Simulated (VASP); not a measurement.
OSZICAR of a VASP run on Pt (fcc):

File OSZICAR:
```
       N       E                     dE             d eps       ncg     rms          rms(c)
DAV:   1     0.355654142020E+02    0.35565E+02   -0.55055E+03  2730   0.103E+03
DAV:   2    -0.743147861164E+01   -0.42997E+02   -0.41026E+02  2749   0.186E+02
DAV:   3    -0.790674902522E+01   -0.47527E+00   -0.46408E+00  3101   0.193E+01
DAV:   4    -0.790826274132E+01   -0.15137E-02   -0.15136E-02  3082   0.119E+00
DAV:   5    -0.790827280513E+01   -0.10064E-04   -0.10065E-04  2909   0.834E-02    0.118E+01
DAV:   6    -0.750256199111E+01    0.40571E+00   -0.11798E+00  2660   0.956E+00    0.602E+00
DAV:   7    -0.746392838224E+01    0.38634E-01   -0.14041E-01  2816   0.314E+00    0.251E+00
DAV:   8    -0.745960831790E+01    0.43201E-02   -0.43648E-03  2836   0.720E-01    0.485E-01
DAV:   9    -0.745946460349E+01    0.14371E-03   -0.98274E-05  2774   0.110E-01    0.414E-02
DAV:  10    -0.745946523820E+01   -0.63471E-06   -0.21915E-06  2950   0.128E-02    0.235E-03
DAV:  11    -0.745946526288E+01   -0.24677E-07   -0.82380E-08  2462   0.295E-03
   1 F= -.74594653E+01 E0= -.74591542E+01  d E =-.933298E-03
```

**Question.** Which electronic solver shows in the log?

**Answer.** It is blocked Davidson (ALGO = Normal, or the opening steps of other solvers). The INCAR had ALGO = Normal.

**Question.** Can the final energy be trusted as converged?

**Answer.** The run converged. It stopped with EDIFF = 1E-7, NELM = 100 (LDA (Ceperley-Alder, Perdew-Zunger), plane waves, VASP's LDA PAW potentials (set 64)).

The compound is Pt in the fcc structure. This cell is one point of a volume scan, at 1.06 of the reference volume.
